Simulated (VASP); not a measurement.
Input for VASP

**KPOINTS**
```
Automatic mesh
0
Gamma
8 8 8
0 0 0
```

### POSCAR
```
PdIn
1
    3.3150000000     0.0000000000     0.0000000000
    0.0000000000     3.3150000000     0.0000000000
    0.0000000000     0.0000000000     3.3150000000
In Pd
1 1
Direct
  0.5000000000   0.5000000000   0.5000000000
  0.0000000000   0.0000000000   0.0000000000
```

### INCAR
```
SYSTEM = PdIn
PREC = Accurate
ENCUT = 520
EDIFF = 1E-6
NELM = 60
ALGO = Normal
LREAL = .FALSE.
LASPH = .TRUE.
ISMEAR = 1
SIGMA = 0.1
GGA = PE
LMAXMIX = 4
LWAVE = .FALSE.
LCHARG = .FALSE.
ISIF = 2
```

POTCAR, in this order: Pd In_d (PBE.64 set). Program: vasp_std.

Output

File standard output:
```
 POSCAR found type information on POSCAR InPd
 POSCAR found :  2 types and       2 ions
 Reading from existing POTCAR
 Reading from existing POTCAR
 WARNING: type information on POSCAR and POTCAR are incompatible
 POTCAR overwrites the type information in POSCAR
 typ   1 type information:  In Pd
 WARNING: type information on POSCAR and POTCAR are incompatible
 POTCAR overwrites the type information in POSCAR
 typ   2 type information:  Pd In
 LDA part: xc-table for (Slater+PW92), standard interpolation
 POSCAR, INCAR and KPOINTS ok, starting setup
 WAVECAR not read
 entering main loop
       N       E                     dE             d eps       ncg     rms          rms(c)
DAV:   1     0.166659690603E+03    0.16666E+03   -0.11435E+04  1050   0.197E+03
DAV:   2    -0.873888021913E+00   -0.16753E+03   -0.16322E+03  1099   0.413E+02
DAV:   3    -0.878268635825E+01   -0.79088E+01   -0.78715E+01  1281   0.967E+01
DAV:   4    -0.893478015603E+01   -0.15209E+00   -0.15207E+00  1342   0.126E+01
DAV:   5    -0.894102786348E+01   -0.62477E-02   -0.62477E-02  1527   0.219E+00    0.582E+00
DAV:   6    -0.878289048245E+01    0.15814E+00   -0.38305E-01  1274   0.961E+00    0.279E+00
DAV:   7    -0.875051397451E+01    0.32377E-01   -0.73169E-02  1380   0.498E+00    0.125E+00
DAV:   8    -0.874419832378E+01    0.63157E-02   -0.21853E-02  1169   0.148E+00    0.366E-01
DAV:   9    -0.874353785590E+01    0.66047E-03   -0.19549E-03  1358   0.777E-01    0.576E-02
DAV:  10    -0.874354498351E+01   -0.71276E-05   -0.54009E-05  1421   0.112E-01    0.238E-02
DAV:  11    -0.874354689628E+01   -0.19128E-05   -0.68690E-06  1253   0.284E-02    0.272E-03
DAV:  12    -0.874354720461E+01   -0.30833E-06   -0.23069E-07   721   0.557E-03
   1 F= -.87435472E+01 E0= -.87427573E+01  d E =-.236966E-02
```

File OUTCAR:
```
------------------------ aborting loop because EDIFF is reached ----------------------------------------
  FORCE on cell =-STRESS in cart. coord.  units (eV):
  Direction    XX          YY          ZZ          XY          YZ          ZX
  --------------------------------------------------------------------------------------
  Total       -0.2473136     -0.2473136     -0.2473136      0.0000000     -0.0000000      0.0000000
  in kB      -10.8769700    -10.8769700    -10.8769700      0.0000000     -0.0000000      0.0000000
  external PRESSURE =     -10.8769700 kB  Pullay stress =       0.0000000 kB
  volume of cell :       36.43
      direct lattice vectors                 reciprocal lattice vectors
     3.315000000  0.000000000  0.000000000     0.301659125  0.000000000  0.000000000
     0.000000000  3.315000000  0.000000000     0.000000000  0.301659125  0.000000000
     0.000000000  0.000000000  3.315000000     0.000000000  0.000000000  0.301659125
 POSITION                                       TOTAL-FORCE (eV/Angst)
 -----------------------------------------------------------------------------------
      1.65750      1.65750      1.65750         0.000000      0.000000      0.000000
      0.00000      0.00000      0.00000         0.000000      0.000000      0.000000
 -----------------------------------------------------------------------------------
    total drift:                                0.000000      0.000000      0.000000
  FREE ENERGIE OF THE ION-ELECTRON SYSTEM (eV)
  ---------------------------------------------------
  free  energy   TOTEN  =        -8.7435472046 eV

  energy  without entropy=       -8.7411775455  energy(sigma->0) =       -8.74275732
```
(Selected blocks of OUTCAR.)

### Question
From input and log, find the fault in this run and mend it.

### Answer
The cause: POTCAR lists the elements in another order than POSCAR. The run ends without an error. Here the swap does no harm to the energy: in the CsCl type structure, exchanging the two elements gives the same crystal, only shifted, and the pressure differs from the sound run's by numerical noise alone. In most other structures the same mistake would compute a different crystal. To mend it, use POTCAR In_d Pd of the PBE.64 set.

The mended run (PBE GGA, plane waves, VASP's PBE PAW potentials (set 64)) converges, and its OSZICAR ends with
```
   1 F= -.87435472E+01 E0= -.87427573E+01  d E =-.236969E-02
```

The compound is PdIn in the CsCl type structure. The cell was not relaxed at this level. The electron count is odd and the run is not spin-polarised, which forces a metal.
